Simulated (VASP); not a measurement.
# SbIrRh (P1) in VASP: single point with PBEsol

Aim: the single point of SbIrRh with PBEsol.

All numbers are computed with VASP 6.6.1; they aren't measurements. Logs are shortened: lines on timing, memory, paths and dates and some standing lists are left out, and cuts for length are marked.

## Step 1: The structure

The typed cell holds 9 atoms: a = 6.790 Å, b = 6.738 Å, c = 3.926 Å, α = 89.56°, β = 90.05°, γ = 120.86°.

The cell was built by a generator and needn't be a form met in nature.

## Step 2: Single point, PBEsol

The input, INCAR:

```
PREC = Accurate
ENCUT = 520
EDIFF = 1E-6
ISMEAR = -1
SIGMA = 0.1
LREAL = False
LASPH = True
NELM = 100
ALGO = Fast
ISIF = 2
LWAVE = False
LCHARG = True
GGA = PS
LELF = True
LVHAR = True
NBANDS = 54
```

The input, KPOINTS:

```
Automatic mesh
0
Gamma
  3 3 5
  0.5 0 0.5
```

The input, POSCAR:

```
SbIrRh
1.0
    6.7903530000     -0.0355170000     -0.0027950000
   -3.4259350000      5.8019140000      0.0257580000
   -0.0016270000      0.0163820000      3.9260420000
Rh Ir Sb
3 3 3
Direct
    0.2532660000      0.9994050000      0.9891070000
    0.7459710000      0.7307490000      0.0137510000
    0.0137980000      0.2708860000      0.0131750000
    0.5715820000      0.0017550000      0.5065890000
    0.4147830000      0.4187000000      0.5075190000
    0.0181510000      0.5783430000      0.5021200000
    0.0100920000      0.0082320000      0.4859880000
    0.3284750000      0.6726560000      0.0007090000
    0.6580890000      0.3284720000      0.9962610000
```

Potentials or basis: VASP PAW PBE potentials, release 64 (Rh_pv, Ir, Sb).

On the command line:

```
$ cat potpaw_PBE.64/Rh_pv/POTCAR potpaw_PBE.64/Ir/POTCAR potpaw_PBE.64/Sb/POTCAR > POTCAR
$ mpirun -np 1 vasp_std > vasp.out
```

OUTCAR:

```text
PREC = Accurate
   ENCUT = 520
   EDIFF = 1E-6
   ISMEAR = -1
   LREAL = False
   LASPH = True
   NELM = 100
   ISIF = 2
   GGA = PS

 ion  position               nearest neighbor table
   1  0.253  0.999  0.989-   9 2.49   8 2.50   7 2.58   7 2.59   4 2.87   2 2.96   4 2.96   3 3.01
                             5 3.08   6 3.11   6 3.15   5 3.20
   2  0.746  0.731  0.014-   9 2.46   7 2.60   8 2.66   7 2.74   5 2.89   5 2.94   1 2.96   3 3.12
                             6 3.17   6 3.24   4 3.28   4 3.30
   3  0.014  0.271  0.013-   8 2.44   7 2.55   9 2.64   7 2.73   6 2.82   6 2.86   1 3.01   5 3.07
                             5 3.09   2 3.12   4 3.23   4 3.27
   4  0.572  0.002  0.507-   8 2.76   9 2.76   9 2.80   8 2.81   1 2.87   7 2.96   1 2.96   3 3.23
                             3 3.27   2 3.28   2 3.30   6 3.36
   5  0.415  0.419  0.508-   7 2.72   9 2.79   8 2.85   9 2.86   8 2.86   2 2.89   2 2.94   3 3.07
                             1 3.08   3 3.09   1 3.20   6 3.37
   6  0.018  0.578  0.502-   8 2.70   8 2.71   3 2.82   3 2.86   9 2.88   7 2.93   9 2.93   1 3.11
                             1 3.15   2 3.17   2 3.24   4 3.36   5 3.37
   7  0.010  0.008  0.486-   3 2.55   1 2.58   1 2.59   2 2.60   5 2.72   3 2.73   2 2.74   6 2.93
                             4 2.96
   8  0.328  0.673  0.001-   3 2.44   1 2.50   2 2.66   6 2.70   6 2.71   4 2.76   4 2.81   5 2.85
                             5 2.86
   9  0.658  0.328  0.996-   2 2.46   1 2.49   3 2.64   4 2.76   5 2.79   4 2.80   5 2.86   6 2.88
                             6 2.93

  LATTYP: Found a triclinic cell.
 ALAT       =     6.7379448025
 B/A-ratio  =     0.9908309617
 C/A-ratio  =     0.5826816084
 COS(alpha) =     0.0068346880
 COS(beta)  =     0.0076264584
 COS(gamma) =     0.4875207976

  Lattice vectors:

 A1 = (   3.4259350000,  -5.8019140000,  -0.0257580000)
 A2 = (  -3.3644180000,  -5.7663970000,  -0.0229630000)
 A3 = (   0.0016270000,  -0.0163820000,  -3.9260420000)

Analysis of symmetry for initial positions (statically):
=====================================================================
 Subroutine PRICEL returns:
 Original cell was already a primitive cell.

 Routine SETGRP: Setting up the symmetry group for a
 triclinic supercell.

 Subroutine GETGRP returns: Found  1 space group operations
 (whereof  1 operations were pure point group operations)
 out of a pool of  2 trial point group operations.

The static configuration has the point symmetry C_1 .

Analysis of symmetry for dynamics (positions and initial velocities):
=====================================================================
 Subroutine PRICEL returns:
 Original cell was already a primitive cell.

 Routine SETGRP: Setting up the symmetry group for a
 triclinic supercell.

[... 130 lines left out ...]
   EFERMI =   0.00;   METHOD = LEGACY
   ISMEAR =    -1;   SIGMA  =   0.10  broadening in eV -4-tet -1-fermi 0-gaus
   EFERMI_NEDOS =   21; number of points for ismear=-14 and -15
   IALGO  =     68    algorithm
   IMIX   =      4    mixing-type and parameters
     AMIX     =   0.40;   BMIX     =  1.00
     AMIX_MAG =   1.60;   BMIX_MAG =  1.00
  volume/ion in A,a.u.               =      17.13       115.62
  Fermi-wavevector in a.u.,A,eV,Ry     =   1.352775  2.556373 24.898648  1.829999
  Thomas-Fermi vector in A             =   2.480085
   LORBIT       =      0    0 simple, 1 ext, 2 COOP (PROOUT), +10 PAW based schemes
   GGA     = PS    functional components
   LHFCALC =     F    Hartree Fock is set to
   AEXX    =    0.0000 exact exchange contribution
   IVDW    =     0    specifies the selected vdW correction
   LEPSILON=     F    determine dielectric tensor
   LRPA    =     F    only Hartree local field effects (RPA)
 non-spin polarized calculation
 RMM-DIIS sequential band-by-band and
  energy-cutoff  :      520.00
  volume of cell :      154.19
 maximum number of plane-waves:      4174
 NGX is ok and might be reduce to    54
   NGX = 25   NGY = 25   NGZ = 15

 number of electron      87.0000011 magnetization

 Free energy of the ion-electron system (eV)
  ---------------------------------------------------
  ext. energy  EPLUGINS =         0.00000000
  ---------------------------------------------------
  free energy    TOTEN  =       -66.35915211 eV

  energy without entropy =      -66.08543384  energy(sigma->0) =      -66.22229297

 E-fermi :  10.0508     XC(G=0): -12.6614

 val. band max:       10.0080305921   @ k =   0.1667  -0.3333   0.1000
 cond. band min:      10.0609316798   @ k =  -0.1667   0.3333   0.3000
 fundamental gap:      0.0529010877
 Fermi energy:        10.0507747748

 k-point     1 :       0.1667    0.0000    0.1000
  band No.  band energies     occupation
      1     -36.1580      2.00000
      2     -36.0948      2.00000
      3     -36.0657      2.00000
      4     -36.0100      2.00000
      5     -35.9998      2.00000
      6     -35.9791      2.00000
[... 1300 lines left out ...]
     53      13.5210      0.00000
     54      14.5213      0.00000

------------------------ aborting loop because EDIFF is reached ----------------------------------------

  FORCE on cell =-STRESS in cart. coord.  units (eV):
  Direction    XX          YY          ZZ          XY          YZ          ZX
  --------------------------------------------------------------------------------------
  -------------------------------------------------------------------------------------
  Total       -8.4309064     -3.0376697     -5.4069844      0.4774393     -0.2999472      0.1503109
  in kB      -87.6026766    -31.5633911    -56.1821331      4.9609095     -3.1166494      1.5618297
  external PRESSURE =     -58.4494003 kB  Pullay stress =       0.0000000 kB

 VOLUME and BASIS-vectors are now :
 -----------------------------------------------------------------------------
  energy-cutoff  :      520.00
  volume of cell :      154.19
      direct lattice vectors                 reciprocal lattice vectors
     6.790353000 -0.035517000 -0.002795000     0.147723881  0.087229871 -0.000302761
    -3.425935000  5.801914000  0.025758000     0.000904026  0.172893929 -0.000721051
    -0.001627000  0.016382000  3.926042000     0.000099235 -0.001072223  0.254713966

 POSITION                                       TOTAL-FORCE (eV/Angst)
 -----------------------------------------------------------------------------------
     -1.70574      5.80567      3.90831        -0.497734     -0.075542     -0.034403
      2.56189      4.21347      0.07072        -0.568786      0.721439     -0.335432
     -0.83437      1.57138      0.05866        -0.763394     -1.217786     -0.581283
      3.87441     -0.00182      1.98734         1.172244      0.074591     -0.281648
      1.38126      2.42284      2.00217        -0.500340     -0.324420     -0.021669
     -1.85893      3.36308      1.98619        -0.809521      0.856244     -0.001491
      0.03954      0.05536      1.90819        -0.584920     -0.538235      1.147233
     -0.07402      3.89104      0.01919         1.564530      0.593344      0.042425
      3.34171      1.89871      3.91798         0.987921     -0.089634      0.066269
 -----------------------------------------------------------------------------------
    total drift:                                0.000447      0.000287     -0.000094

  FREE ENERGIE OF THE ION-ELECTRON SYSTEM (eV)
  ---------------------------------------------------
  free  energy   TOTEN  =       -66.3591521054 eV

  energy  without entropy=      -66.0854338402  energy(sigma->0) =      -66.22229297
```

Run time: 2.4 min. Hardware: 1 thread of Intel Xeon 6975P-C (Granite Rapids), shared host; peak memory 0.37 GiB.

Results:

- Free energy: -66.3592 eV
- Pressure: -5.8 GPa
- Largest force: 1.674 eV/Å
- Band gap on the k mesh: none (metal or under the smearing width)

Forces on the atoms (eV/Å):
```
Rh  -0.498 -0.076 -0.034
Rh  -0.569  0.721 -0.335
Rh  -0.763 -1.218 -0.581
Ir   1.172  0.075 -0.282
Ir  -0.500 -0.324 -0.022
Ir  -0.810  0.856 -0.001
Sb  -0.585 -0.538  1.147
Sb   1.565  0.593  0.042
Sb   0.988 -0.090  0.066
```

Stress tensor (GPa, compression positive):
```
-8.76  0.50  0.16
 0.50 -3.16 -0.31
 0.16 -0.31 -5.62
```

Caveat: the k mesh is coarse (spacing up to 0.36 Å⁻¹), so the values aren't converged; the PAW data sets were made with another functional, which shifts forces and pressure a little. Spin-orbit coupling is left out, which matters for the levels of Ir, Sb.
